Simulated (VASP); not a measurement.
Four VASP jobs (plane waves, PAW):

A. SiC (zinc blende), 2 atoms, PBE-D3(BJ), static run, 520 eV, 10×10×10 Γ-centred mesh
B. LiBr (rock salt), 2 atoms, PBEsol+SOC, static run, 520 eV, 8×8×8 Γ-centred mesh
C. BP (relaxed from the WC structure, space group P-6m2), 2 atoms, r2SCAN, static run, 520 eV, 15×15×15 Γ-centred mesh
D. SiS₂ (space group P2_1/c), 12 atoms, r2SCAN, static run, 400 eV, 4×3×5 Γ-centred mesh

Costs are core time on shared hosts, one run each; read them as rough ratios.

**Question.** Order them by core time, cheapest first.

**Answer.** A (10 core-seconds), B (70 core-seconds), C (4 core-minutes), D (30 core-minutes)
